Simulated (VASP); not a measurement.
Computed with r2SCAN meta-GGA, VASP's PBE PAW potentials (set 64) (plane waves; VASP 6.6.1).

VASP ran on this input.

**INCAR**
```
! general
SYSTEM   =  MgSe
PREC     =  Accurate
ENCUT    =  400
LREAL    =  .False.
LASPH    =  .True.
NBANDS   =  93

! electronic loop
EDIFF    =  1E-7
NELM     =  100
ALGO     =  Normal
LMAXMIX  =  4
LMIXTAU  =  .True.

! smearing
ISMEAR   =  0
SIGMA    =  0.01

! functional
METAGGA  =  R2SCAN

! output
LWAVE    =  .False.
LCHARG   =  .False.
NEDOS    =  1001

! other
LOPTICS  =  .True.
LPEAD    =  .True.
CSHIFT   =  0.1
```

KPOINTS:
```
Automatic mesh
0
G
  8 8 2
```

POSCAR:
```
MgSe
1
    4.2025487412     0.0000000002     0.0000000000
   -2.1012748701     3.6395141503     0.0000000000
    0.0000000000    -0.0000000000    20.5415330102
Mg Se
6 6
Direct
  0.0000000000   1.0000000000   0.9998305187
  0.0000000000   0.0000000000   0.4998305187
  0.6666670000   0.3333330000   0.8333093698
  0.3333330000   0.6666670000   0.3333093698
  0.6666670000   0.3333330000   0.1665616459
  0.3333330000   0.6666670000   0.6665616459
  0.0000000000   0.0000000000   0.8746161263
  1.0000000000   0.0000000000   0.3746161263
  0.6666670000   0.3333330000   0.7079664494
  0.3333330000   0.6666670000   0.2079664494
  0.6666670000   0.3333330000   0.0414158898
  0.3333330000   0.6666670000   0.5414158898
```

POTCAR, in this order: Mg Se (PBE.64 set). Program: vasp_std.

What VASP printed:

### OSZICAR
```
       N       E                     dE             d eps       ncg     rms          rms(c)
DAV:   1     0.804850620740E+02    0.80485E+02   -0.13151E+04  3720   0.343E+02
DAV:   2    -0.122337272523E+03   -0.20282E+03   -0.18879E+03  4533   0.870E+01
DAV:   3    -0.137114719707E+03   -0.14777E+02   -0.14571E+02  4480   0.230E+01
DAV:   4    -0.137235846892E+03   -0.12113E+00   -0.12109E+00  4416   0.226E+00
DAV:   5    -0.137237039268E+03   -0.11924E-02   -0.11924E-02  4384   0.228E-01    0.822E+00
DAV:   6    -0.133887793047E+03    0.33492E+01   -0.27531E+00  4174   0.346E+00    0.532E+00
DAV:   7    -0.131251086963E+03    0.26367E+01   -0.47882E-01  4152   0.165E+00    0.267E+00
DAV:   8    -0.135370895385E+03   -0.41198E+01   -0.70031E-01  3858   0.168E+00    0.110E+00
DAV:   9    -0.131963130277E+03    0.34078E+01   -0.23287E-01  3860   0.121E+00    0.337E-01
DAV:  10    -0.132543750411E+03   -0.58062E+00   -0.19945E-02  4054   0.324E-01    0.275E-01
DAV:  11    -0.131972905747E+03    0.57084E+00   -0.21533E-02  3880   0.394E-01    0.260E-01
DAV:  12    -0.130781154374E+03    0.11918E+01   -0.23803E-02  3830   0.420E-01    0.111E-01
DAV:  13    -0.130073968665E+03    0.70719E+00   -0.13425E-02  3992   0.327E-01    0.116E-01
DAV:  14    -0.130053389355E+03    0.20579E-01   -0.53297E-04  4587   0.435E-02    0.999E-02
DAV:  15    -0.130042234128E+03    0.11155E-01   -0.51459E-05  4131   0.187E-02    0.966E-02
DAV:  16    -0.129817460085E+03    0.22477E+00   -0.64982E-03  3840   0.218E-01    0.118E-01
DAV:  17    -0.129260708334E+03    0.55675E+00   -0.12951E-02  3819   0.303E-01    0.288E-01
DAV:  18    -0.129138844657E+03    0.12186E+00   -0.24384E-03  4299   0.134E-01    0.228E-01
DAV:  19    -0.128770880104E+03    0.36796E+00   -0.10003E-02  3795   0.274E-01    0.198E-01
DAV:  20    -0.128112535460E+03    0.65834E+00   -0.44405E-02  3756   0.586E-01    0.255E-01
DAV:  21    -0.127970788441E+03    0.14175E+00   -0.43357E-03  4315   0.184E-01    0.263E-01
DAV:  22    -0.128017793820E+03   -0.47005E-01   -0.60337E-04  4086   0.635E-02    0.257E-01
DAV:  23    -0.127806958710E+03    0.21084E+00   -0.83522E-03  3820   0.247E-01    0.262E-01
DAV:  24    -0.127578046744E+03    0.22891E+00   -0.82064E-02  3728   0.824E-01    0.265E-01
DAV:  25    -0.127611979816E+03   -0.33933E-01   -0.94259E-03  4171   0.272E-01    0.260E-01
DAV:  26    -0.127602417926E+03    0.95619E-02   -0.11825E-03  4025   0.932E-02    0.256E-01
DAV:  27    -0.127620982739E+03   -0.18565E-01   -0.16228E-03  3921   0.105E-01    0.256E-01
DAV:  28    -0.127609434465E+03    0.11548E-01   -0.87477E-04  3948   0.920E-02    0.246E-01
DAV:  29    -0.127620340510E+03   -0.10906E-01   -0.13982E-03  3875   0.110E-01    0.222E-01
DAV:  30    -0.127694673903E+03   -0.74333E-01   -0.17820E-02  3720   0.356E-01    0.212E-01
DAV:  31    -0.127699403378E+03   -0.47295E-02   -0.17892E-04  4592   0.343E-02    0.211E-01
DAV:  32    -0.127758326150E+03   -0.58923E-01   -0.58251E-03  3720   0.194E-01    0.220E-01
DAV:  33    -0.128073099276E+03   -0.31477E+00   -0.74839E-02  3720   0.689E-01    0.173E-01
DAV:  34    -0.128159976900E+03   -0.86878E-01   -0.57306E-03  4137   0.209E-01    0.158E-01
DAV:  35    -0.128185794071E+03   -0.25817E-01   -0.18813E-03  3805   0.120E-01    0.157E-01
DAV:  36    -0.128211065405E+03   -0.25271E-01   -0.57061E-04  4155   0.708E-02    0.151E-01
DAV:  37    -0.128234909623E+03   -0.23844E-01   -0.45678E-04  3860   0.578E-02    0.145E-01
DAV:  38    -0.128248154899E+03   -0.13245E-01   -0.65747E-04  3940   0.793E-02    0.140E-01
DAV:  39    -0.128276974216E+03   -0.28819E-01   -0.71393E-04  3770   0.719E-02    0.124E-01
DAV:  40    -0.128379386831E+03   -0.10241E+00   -0.12502E-02  3829   0.320E-01    0.705E-02
DAV:  41    -0.128374674228E+03    0.47126E-02   -0.18782E-04  4344   0.313E-02    0.747E-02
DAV:  42    -0.128370917868E+03    0.37564E-02   -0.41556E-05  4087   0.174E-02    0.688E-02
DAV:  43    -0.128400860517E+03   -0.29943E-01   -0.69578E-03  3869   0.252E-01    0.232E-02
DAV:  44    -0.128401323572E+03   -0.46306E-03   -0.15479E-04  4584   0.318E-02    0.292E-02
DAV:  45    -0.128401308207E+03    0.15364E-04   -0.12485E-06  4326   0.268E-03    0.281E-02
DAV:  46    -0.128400989942E+03    0.31826E-03   -0.28839E-05  3963   0.167E-02    0.217E-02
DAV:  47    -0.128401573775E+03   -0.58383E-03   -0.33417E-04  3886   0.472E-02    0.123E-02
DAV:  48    -0.128401482065E+03    0.91710E-04   -0.80762E-05  3866   0.255E-02    0.185E-02
DAV:  49    -0.128401542973E+03   -0.60908E-04   -0.24749E-05  4017   0.149E-02    0.184E-02
DAV:  50    -0.128401584962E+03   -0.41989E-04   -0.40088E-06  4137   0.573E-03    0.157E-02
DAV:  51    -0.128401491902E+03    0.93060E-04   -0.57610E-05  3892   0.221E-02    0.873E-03
DAV:  52    -0.128401523895E+03   -0.31994E-04   -0.32372E-06  4083   0.488E-03    0.633E-03
DAV:  53    -0.128401524009E+03   -0.11331E-06   -0.31963E-07  4264   0.159E-03    0.621E-03
DAV:  54    -0.128401561661E+03   -0.37653E-04   -0.35647E-06  3892   0.505E-03    0.552E-03
DAV:  55    -0.128401623717E+03   -0.62056E-04   -0.31422E-06  4085   0.517E-03    0.456E-03
DAV:  56    -0.128401635524E+03   -0.11806E-04   -0.99689E-07  4124   0.299E-03    0.376E-03
DAV:  57    -0.128401650011E+03   -0.14487E-04   -0.11770E-07  3944   0.859E-04    0.346E-03
DAV:  58    -0.128401649217E+03    0.79341E-06   -0.48970E-08  3454   0.684E-04    0.314E-03
DAV:  59    -0.128401654779E+03   -0.55617E-05   -0.16707E-06  3856   0.366E-03    0.296E-03
DAV:  60    -0.128401652866E+03    0.19126E-05   -0.14386E-07  3728   0.962E-04    0.275E-03
DAV:  61    -0.128401647702E+03    0.51642E-05   -0.23938E-06  3932   0.413E-03    0.183E-03
DAV:  62    -0.128401644685E+03    0.30168E-05   -0.31495E-07  4280   0.151E-03    0.149E-03
DAV:  63    -0.128401644841E+03   -0.15545E-06   -0.69675E-08  3566   0.723E-04    0.132E-03
DAV:  64    -0.128401641217E+03    0.36240E-05   -0.16325E-07  4006   0.118E-03    0.107E-03
DAV:  65    -0.128401640787E+03    0.42964E-06   -0.91500E-08  3792   0.898E-04    0.992E-04
DAV:  66    -0.128401635048E+03    0.57395E-05   -0.20609E-07  3921   0.133E-03    0.744E-04
DAV:  67    -0.128401642652E+03   -0.76045E-05   -0.38270E-07  3841   0.176E-03    0.560E-04
DAV:  68    -0.128401644409E+03   -0.17569E-05   -0.35348E-07  4082   0.176E-03    0.211E-04
DAV:  69    -0.128401648429E+03   -0.40201E-05   -0.12584E-07  4000   0.106E-03    0.130E-04
DAV:  70    -0.128401646858E+03    0.15711E-05   -0.93306E-08  3556   0.923E-04    0.137E-04
DAV:  71    -0.128401647968E+03   -0.11103E-05   -0.66832E-09  2448   0.225E-04    0.118E-04
DAV:  72    -0.128401648499E+03   -0.53036E-06   -0.35586E-08  3447   0.566E-04    0.712E-05
DAV:  73    -0.128401647919E+03    0.58012E-06   -0.66364E-09  2206   0.267E-04    0.706E-05
DAV:  74    -0.128401648034E+03   -0.11511E-06   -0.22143E-09  2147   0.148E-04    0.728E-05
DAV:  75    -0.128401648000E+03    0.33767E-07   -0.41299E-09  2094   0.199E-04
   1 F= -.12840165E+03 E0= -.12840165E+03  d E =-.599560E-22
 imaginary and real dielectric function
```

File OUTCAR:
```
------------------------ aborting loop because EDIFF is reached ----------------------------------------
  FORCE on cell =-STRESS in cart. coord.  units (eV):
  Direction    XX          YY          ZZ          XY          YZ          ZX
  --------------------------------------------------------------------------------------
  Total       -0.0133443     -0.0133443     -0.0617991      0.0000000      0.0000000      0.0000000
  in kB       -0.0680483     -0.0680483     -0.3151399      0.0000000      0.0000000      0.0000000
  external PRESSURE =      -0.1504122 kB  Pullay stress =       0.0000000 kB
  volume of cell :      314.19
      direct lattice vectors                 reciprocal lattice vectors
     4.202548741  0.000000000  0.000000000     0.237950839  0.137381007  0.000000000
    -2.101274870  3.639514150  0.000000000    -0.000000000  0.274761949  0.000000000
     0.000000000  0.000000000 20.541533010     0.000000000  0.000000000  0.048681858
 POSITION                                       TOTAL-FORCE (eV/Angst)
 -----------------------------------------------------------------------------------
      0.00000      0.00000     20.53805        -0.000000      0.000000     -0.013453
      0.00000      0.00000     10.26729        -0.000000     -0.000000     -0.013453
      2.10128      1.21317     17.11745        -0.000000      0.000000      0.015997
     -0.00000      2.42634      6.84669        -0.000000     -0.000000      0.015997
      2.10128      1.21317      3.42143        -0.000000     -0.000000      0.013461
     -0.00000      2.42634     13.69220        -0.000000     -0.000000      0.013461
      0.00000      0.00000     17.96596        -0.000000     -0.000000     -0.012694
      0.00000      0.00000      7.69519        -0.000000      0.000000     -0.012694
      2.10128      1.21317     14.54272         0.000000     -0.000000      0.008286
     -0.00000      2.42634      4.27195        -0.000000     -0.000000      0.008286
      2.10128      1.21317      0.85075         0.000000     -0.000000     -0.011597
     -0.00000      2.42634     11.12151         0.000000      0.000000     -0.011597
 -----------------------------------------------------------------------------------
    total drift:                                0.000001      0.000001      0.001059
  FREE ENERGIE OF THE ION-ELECTRON SYSTEM (eV)
  ---------------------------------------------------
  free  energy   TOTEN  =      -128.4016479999 eV

  energy  without entropy=     -128.4016479999  energy(sigma->0) =     -128.40164800

 plasma frequency squared (from intraband transitions) (eV^2)
  --------------------------------------------------------------------------------------
       0.000       0.000       0.000
       0.000       0.000       0.000
       0.000       0.000       0.000

 plasma frequency squared (from interband transitions, int dw w eps(2)(w)) (eV^2)
  --------------------------------------------------------------------------------------
     205.114       0.000      -0.000      -0.000      -0.000      -0.000
      -0.000       0.000     205.114       0.000       0.000      -0.000
      -0.000       0.000       0.000       0.000     205.444       0.000
```
(Selected blocks of OUTCAR.)

The structure was generated: MgSe was put into the 6H type (P6_3mc), which need not be its known phase. It was relaxed first.
